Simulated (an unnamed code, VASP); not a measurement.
# Si32O65 (start site: O_i (4-fold void)) in two plane-wave programs

Wanted: the spread between two codes on one cell, functional and k mesh. Of the first pair: The structure shown is the start of the unnamed-code relaxation below; VASP solves that cell, so the two are compared at the walk's first step.

Main program and level: unnamed code; plane waves, with VASP 6.6.1 beside it; r2SCAN.

**1. Starting point**

The cell holds 97 atoms: 32 Si and 65 O. Cell: a = 9.926 Å, b = 9.926 Å, c = 11.836 Å, α = 53.4°, β = 53.4°, γ = 73.2°. It derives from SiO2 (SiO2 (P4_2/mnm)). Nearest the centre at fractional (0.688, 0.438, 0.562): O97 at 0.05 Å, O76 at 1.62 Å, O87 at 1.67 Å, O89 at 1.70 Å, O78 at 1.70 Å, Si22 at 2.15 Å, Si20 at 2.21 Å, Si29 at 2.21 Å. The cell carries charge −1.

**2. The unnamed code: relaxation, r2SCAN**

The unnamed code runs on its PAW soft_1 files.

The two programs are compared at the cell with which this relaxation starts, whose forces are those of its first step.

Input file input.yaml:

```yaml
crystal:
  lattice:
    - [0.0, 8.36959071, 5.3368095]
    - [8.36959071, 0.0, 5.3368095]
    - [8.36959071, 8.36959071, 0.0]
  atoms:
    - { symbol: Si, position: [0.0, 0.0, 0.0] }
    - { symbol: Si, position: [0.25, 0.25, 0.25] }
[... 3 atom lines left out ...]
    - { symbol: O, position: [0.25, 0.25, 0.40305167] }
[... 1 atom line left out ...]
    - { symbol: O, position: [0.25, 0.25, 0.09694833] }
[... 2 atom lines left out ...]
    - { symbol: O, position: [0.22194833, 0.02805167, 0.375] }
[... 1 atom line left out ...]
    - { symbol: Si, position: [0.0, 0.0, 0.5] }
[... 3 atom lines left out ...]
    - { symbol: O, position: [0.0, 0.0, 0.65305167] }
[... 2 atom lines left out ...]
    - { symbol: O, position: [0.25, 0.25, 0.59694833] }
[... 1 atom line left out ...]
    - { symbol: O, position: [0.27805167, 0.47194833, 0.625] }
    - { symbol: O, position: [0.22194833, 0.02805167, 0.875] }
[... 2 atom lines left out ...]
    - { symbol: Si, position: [0.25, 0.75, 0.25] }
[... 1 atom line left out ...]
    - { symbol: Si, position: [0.375, 0.875, 0.375] }
    - { symbol: O, position: [0.0, 0.5, 0.15305167] }
[... 1 atom line left out ...]
    - { symbol: O, position: [0.0, 0.5, 0.34694833] }
[... 5 atom lines left out ...]
    - { symbol: Si, position: [0.0, 0.5, 0.5] }
[... 4 atom lines left out ...]
    - { symbol: O, position: [0.25, 0.75, 0.90305167] }
[... 3 atom lines left out ...]
    - { symbol: O, position: [0.27805167, 0.97194833, 0.625] }
[... 1 atom line left out ...]
    - { symbol: O, position: [0.47194833, 0.77805167, 0.625] }
    - { symbol: Si, position: [0.5, 0.0, 0.0] }
[... 1 atom line left out ...]
    - { symbol: Si, position: [0.625, 0.125, 0.125] }
[... 1 atom line left out ...]
    - { symbol: O, position: [0.5, 0.0, 0.15305167] }
[... 1 atom line left out ...]
    - { symbol: O, position: [0.5, 0.0, 0.34694833] }
[... 1 atom line left out ...]
    - { symbol: O, position: [0.52805167, 0.22194833, 0.375] }
[... 2 atom lines left out ...]
    - { symbol: O, position: [0.97194833, 0.27805167, 0.125] }
[... 2 atom lines left out ...]
    - { symbol: Si, position: [0.625, 0.125, 0.625] }
    - { symbol: Si, position: [0.875, 0.375, 0.875] }
[... 1 atom line left out ...]
    - { symbol: O, position: [0.75, 0.25, 0.90305167] }
[... 3 atom lines left out ...]
    - { symbol: O, position: [0.77805167, 0.47194833, 0.625] }
[... 3 atom lines left out ...]
    - { symbol: Si, position: [0.75, 0.75, 0.25] }
    - { symbol: Si, position: [0.625, 0.625, 0.125] }
    - { symbol: Si, position: [0.875, 0.875, 0.375] }
    - { symbol: O, position: [0.5, 0.5, 0.15305167] }
    - { symbol: O, position: [0.75, 0.75, 0.40305167] }
    - { symbol: O, position: [0.5, 0.5, 0.34694833] }
    - { symbol: O, position: [0.75, 0.75, 0.09694833] }
[... 1 atom line left out ...]
    - { symbol: O, position: [0.77805167, 0.97194833, 0.125] }
    - { symbol: O, position: [0.72194833, 0.52805167, 0.375] }
    - { symbol: O, position: [0.97194833, 0.77805167, 0.125] }
    - { symbol: Si, position: [0.5, 0.5, 0.5] }
[... 1 atom line left out ...]
    - { symbol: Si, position: [0.625, 0.625, 0.625] }
    - { symbol: Si, position: [0.875, 0.875, 0.875] }
    - { symbol: O, position: [0.5, 0.5, 0.65305167] }
[... 1 atom line left out ...]
    - { symbol: O, position: [0.5, 0.5, 0.84694833] }
    - { symbol: O, position: [0.75, 0.75, 0.59694833] }
[... 1 atom line left out ...]
    - { symbol: O, position: [0.77805167, 0.97194833, 0.625] }
    - { symbol: O, position: [0.72194833, 0.52805167, 0.875] }
[... 1 atom line left out ...]
    - { symbol: O, position: [0.6875, 0.4375, 0.5625] }
  host:
    repeats: [2, 2, 2]
    atoms:
      - { symbol: Si, position: [0.0, 0.0, 0.0] }
      - { symbol: Si, position: [0.5, 0.5, 0.5] }
      # ... 10 more atoms of the perfect host
total_charge: -1
basis:
  ecutwfc: 500
  xc_grid: 2
hamiltonian:
  xc: r2scan
  pseudopotentials: { kind: paw, paw: { folder: soft_1 } }
kpoints:
  mp_grid: { grid: [1, 1, 1], shift: [0.25, 0.25, 0.25] }
magnetization:
  spin_polarized: true
  initial_magnetization: 1
  spin_locking: { lock_magnetization: hard }
scf:
  occupations: { method: fixed }
  max_iter: 80
output:
  forces: true
  charged_corrections:
    epsilon: [3.41, 3.41, 3.58]
    static_epsilon: [11.6, 11.6, 9.01]
    defect_position: [0.6875, 0.4375, 0.5625]
relax:
  f_tol: 0.02
  max_steps: 80
  random_displacement: { amplitude: 0.05, seed: 9890 }
checkpoint:
  write: "../qm1_M1.relax.run"
  compress: false
  write_wavefunctions: true
  write_every: 100000
```

Launch:

```console
$ dft run input.yaml --threads 4 --pin off --max-ram 15073MiB --backend cpu --events-out ev --progress --plain --runs-dir out
```

Numbers of over 12 decimals in the logs are rounded to 6 here.

The log of the run:

```text
Warning: This run holds its total moment fixed (magnetization.spin_locking.lock_magnetization: hard) and mixes its density by anderson or broyden (scf.mixing.algorithm, typed or taken by auto). Slabs with a fixed moment have converged under broyden above another state at the same moment, at the default mixing steps and at smaller ones, and under scf.lower_state_search: standard, light or off a state that such a mixer [...]
Engine: dft, aarch64-unknown-linux-gnu
Pseudopotentials: kind: paw
Pseudopotential: Si, paw, valence charge 4, recommended cutoff 500 eV (meta_gga), soft_1/Si.paw
Pseudopotential: O, paw, valence charge 6, recommended cutoff 500 eV (meta_gga), soft_1/O.paw
Functional definition: r2SCAN
  parameter k0 = 0.174
  parameter k1 = 0.065
  parameter a1 = 4.9479
  exchange = r2scan_x(k0 = k0, k1 = k1, a1 = a1)
  correlation = r2scan_c
Crystal: 97 atoms, lattice volume = 747.688 Å³
Basis set: ecut = 500 eV, 18959 PW (Γ), exchange–correlation on 150×150×180 points (8 copies of the dense FFT grid, shifted against one another)
Bands: 357, of which v1, the nominal top of the filled ones, is band 260 counted from 1 (259 counted from 0)
Symmetry: 1 space group operations
k-points: 1
Non-local potential: Si, projectors of the file, l = 0: 2, l = 1: 2, l = 2: 1
Non-local potential: O, projectors of the file, l = 0: 2, l = 1: 2, l = 2: 1
PAW form: soft (Blöchl's): semilocal exchange-correlation on the pseudo side does not see the compensation charge
PAW frozen core: Si, regenerated for the run's functional (the file was generated under x = pbe(κ = 0.804, μ = 0.219515), c = pbe(β = 0.066725))
PAW frozen core: O, regenerated for the run's functional (the file was generated under x = pbe(κ = 0.804, μ = 0.219515), c = pbe(β = 0.066725))
PAW one-centre angular grid: Si, 302 points (default); XC on 160 Gauss nodes
PAW one-centre angular grid: O, 302 points (default); XC on 160 Gauss nodes
Initial density: superposition of atomic densities (chi_scale 0.1, normalization cell, long waves kept (reshape's long-wave potential 0.19 eV rms))
Starting moments: Σ|m| = 1 μB on 97 of 97 sites
Initial wavefunctions: pseudopotential atomic-orbital guess
Functional: x = r2scan, c = r2scan; τ floored in thin density (d = 2e-4 eV/Å³)
SCF iter   1: F=—  HF=-57497.880268 eV  |F-HF|=—  |Δ(HF+E_count)|=         —  Δρ=7.52e-2 (↑7.52e-2 ↓7.40e-2)  dr2=1.35e2  dr2_τ=4.69e0  dr2_m=7.92e-1  M=1.000 μB ∫|m|=1.036 μB  β_m=1.20  ethr=3.10e-3  ⟨swp⟩=5.0  Hψ=2336  notcnv=0  defer=182
preconditioner: auto → Resta (q_TF=auto, 2.567 Å⁻¹)  ε∞=3.2  [insulator: Δε(μ)=0.896 eV  Ē_g=20.919 eV  n_scr=200 (ndim 8)  ℏωp=30.9 eV  f_vac=0.000  ε∞_Penn≈3.2]
spin=Collinear: Resta preconditioning applied to the charge; magnetization (m = ρ↑ − ρ↓) channel mixes plain (no charge-response kernel on spin).
SCF iter   2: F=—  HF=-57481.156305 eV  |F-HF|=—  |Δ(HF+E_count)|=    1.67e1  Δρ=4.07e-2 (↑4.03e-2 ↓4.07e-2)  dr2=4.03e1  dr2_τ=4.32e-1  dr2_m=9.69e-3  M=1.000 μB ∫|m|=1.222 μB  β_m=1.20  ethr=3.10e-3  ⟨swp⟩=4.5  Hψ=1267  notcnv=0  defer=189  κ⁻¹=1.0e0(r=1)
SCF iter   3: F=—  HF=-57480.321144 eV  |F-HF|=—  |Δ(HF+E_count)|=   8.35e-1  Δρ=1.91e-2 (↑1.90e-2 ↓1.91e-2)  dr2=4.61e0  dr2_τ=9.97e-2  dr2_m=9.03e-3  M=1.000 μB ∫|m|=1.206 μB  β_m=1.20  ethr=3.10e-3  ⟨swp⟩=3.5  Hψ=1237  notcnv=0  defer=186  κ⁻¹=6.4e-2(r=2)
SCF iter   4: F=—  HF=-57481.210315 eV  |F-HF|=—  |Δ(HF+E_count)|=   8.89e-1  Δρ=1.23e-2 (↑1.23e-2 ↓1.23e-2)  dr2=1.55e0  dr2_τ=4.61e-2  dr2_m=9.49e-4  M=1.000 μB ∫|m|=1.167 μB  β_m=1.20  ethr=8.88e-4  ⟨swp⟩=2.0  Hψ=739  notcnv=0  defer=186  κ⁻¹=7.9e-3(r=3)
SCF iter   5: F=—  HF=-57481.610215 eV  |F-HF|=—  |Δ(HF+E_count)|=   4.00e-1  Δρ=2.51e-3 (↑2.51e-3 ↓2.34e-3)  dr2=6.89e-2  dr2_τ=2.47e-3  dr2_m=1.09e-3  M=1.000 μB ∫|m|=1.167 μB  β_m=1.20  ethr=2.98e-4  ⟨swp⟩=4.0  Hψ=1070  notcnv=0  defer=191  κ⁻¹=8.1e-4(r=4)
SCF iter   6: F=—  HF=-57481.628548 eV  |F-HF|=—  |Δ(HF+E_count)|=   1.83e-2  Δρ=7.27e-4 (↑6.93e-4 ↓7.27e-4)  dr2=6.05e-3  dr2_τ=3.24e-4  dr2_m=2.54e-4  M=1.000 μB ∫|m|=1.171 μB  β_m=1.20  ethr=1.33e-5  ⟨swp⟩=3.0  Hψ=1030  notcnv=0  defer=191  κ⁻¹=2.7e-4(r=5)
SCF iter   7: F=—  HF=-57481.630277 eV  |F-HF|=—  |Δ(HF+E_count)|=   1.73e-3  Δρ=4.74e-4 (↑4.71e-4 ↓4.74e-4)  dr2=2.67e-3  dr2_τ=1.24e-4  dr2_m=6.15e-6  M=1.000 μB ∫|m|=1.174 μB  β_m=1.20  ethr=1.17e-6  ⟨swp⟩=2.0  Hψ=1024  notcnv=0  defer=191  κ⁻¹=1.3e-5(r=6)
[...]
--- Relaxed structure (11 steps of the walk, 11 accepted, 0 SCFs on fresh bases) ---
  F+E_penalty+E_count = -57495.89773305 eV   max|allowed force component| = 1.870e-2 eV/Å
  atoms:
    - { symbol: Si, position: [0.0020097, -0.000780716, -0.00174211] }
    - { symbol: Si, position: [0.251506, 0.248865, 0.250239] }
    - { symbol: Si, position: [0.124046, 0.122933, 0.126171] }
    - { symbol: Si, position: [0.379507, 0.374106, 0.373745] }
    - { symbol: O, position: [0.00199249, -0.000800024, 0.152367] }
    - { symbol: O, position: [0.253834, 0.248841, 0.400816] }
    - { symbol: O, position: [0.00196883, -0.000819473, 0.346573] }
    - { symbol: O, position: [0.249538, 0.246465, 0.099620] }
    - { symbol: O, position: [0.030358, 0.221061, 0.374393] }
    - { symbol: O, position: [0.280454, 0.471256, 0.123149] }
    - { symbol: O, position: [0.224073, 0.027021, 0.374729] }
    - { symbol: O, position: [0.473821, 0.277434, 0.122764] }
    - { symbol: Si, position: [0.00200195, -0.000780178, 0.499811] }
    - { symbol: Si, position: [0.249747, 0.250532, 0.747431] }
    - { symbol: Si, position: [0.128322, 0.122915, 0.623400] }
    - { symbol: Si, position: [0.364087, 0.374483, 0.881202] }
    - { symbol: O, position: [0.00200076, -0.000743401, 0.651772] }
    - { symbol: O, position: [0.241465, 0.242364, 0.911421] }
    - { symbol: O, position: [0.00200473, -0.00078386, 0.845302] }
    - { symbol: O, position: [0.254777, 0.243187, 0.595682] }
    - { symbol: O, position: [0.028044, 0.219849, 0.874138] }
    - { symbol: O, position: [0.270400, 0.466846, 0.612017] }
    - { symbol: O, position: [0.223382, 0.027673, 0.873806] }
    - { symbol: O, position: [0.472444, 0.277878, 0.627283] }
    - { symbol: Si, position: [-0.00400702, 0.500652, 0.00469221] }
    - { symbol: Si, position: [0.253419, 0.750014, 0.249075] }
    - { symbol: Si, position: [0.126871, 0.624240, 0.124948] }
    - { symbol: Si, position: [0.376985, 0.873031, 0.375487] }
    - { symbol: O, position: [0.00195111, 0.498401, 0.155090] }
    - { symbol: O, position: [0.253174, 0.750939, 0.401363] }
    - { symbol: O, position: [0.00131285, 0.500461, 0.347606] }
    - { symbol: O, position: [0.252565, 0.749324, 0.096111] }
    - { symbol: O, position: [0.033971, 0.721484, 0.374144] }
    - { symbol: O, position: [0.280013, 0.971103, 0.124803] }
    - { symbol: O, position: [0.226090, 0.526904, 0.373522] }
    - { symbol: O, position: [0.473741, 0.778874, 0.122918] }
    - { symbol: Si, position: [0.00803279, 0.497743, 0.500045] }
    - { symbol: Si, position: [0.250473, 0.746263, 0.752525] }
    - { symbol: Si, position: [0.128439, 0.621021, 0.624773] }
    - { symbol: Si, position: [0.376557, 0.875070, 0.874012] }
[...]
- { symbol: Si, position: [0.501313, 0.00207695, -0.00198582] }
    - { symbol: Si, position: [0.750613, 0.248382, 0.251289] }
    - { symbol: Si, position: [0.627470, 0.123358, 0.124400] }
    - { symbol: Si, position: [0.875579, 0.377451, 0.372967] }
[...]
- { symbol: Si, position: [0.502683, -0.00361983, 0.500168] }
    - { symbol: Si, position: [0.753524, 0.252176, 0.748010] }
    - { symbol: Si, position: [0.627022, 0.125421, 0.624280] }
    - { symbol: Si, position: [0.877155, 0.374200, 0.874868] }
[...]
- { symbol: Si, position: [0.502003, 0.499225, -0.00230778] }
    - { symbol: Si, position: [0.754310, 0.747856, 0.246515] }
    - { symbol: Si, position: [0.624557, 0.624333, 0.126100] }
    - { symbol: Si, position: [0.879923, 0.875428, 0.371975] }
[...]
- { symbol: Si, position: [0.501922, 0.499227, 0.511750] }
    - { symbol: Si, position: [0.752511, 0.749545, 0.749397] }
    - { symbol: Si, position: [0.639776, 0.623904, 0.618557] }
    - { symbol: Si, position: [0.875727, 0.875532, 0.873391] }
[...]
- { symbol: O, position: [0.750205, 0.749637, 0.902245] }
    - { symbol: O, position: [0.502040, 0.499160, 0.841366] }
    - { symbol: O, position: [0.754405, 0.751873, 0.594457] }
    - { symbol: O, position: [0.530191, 0.720995, 0.872791] }
    - { symbol: O, position: [0.779954, 0.971393, 0.624612] }
    - { symbol: O, position: [0.723547, 0.527186, 0.873716] }
    - { symbol: O, position: [0.973663, 0.777366, 0.624610] }
    - { symbol: O, position: [0.612861, 0.493014, 0.588802] }
```

Run time: 7.6 min. Hardware: 4 threads of Arm Neoverse V2, shared host; peak memory 4.2 GiB.

(Part 1 of 2 ends here.)

[Lines on the potential files, build, host, timing and source positions are cut from VASP's logs without a mark.]

[Logs are printed without paths, hosts, clocks, repeated set-up lines and the standing remarks that a program may print on its own settings, such as how far it seeks lower states.]

[Hosts, paths, dates, database ids (printed as entryN), source tags and the programs' standing remarks are cut or masked in the printed files.]

[VASP runs that did not converge can be left out without a line of their own.]
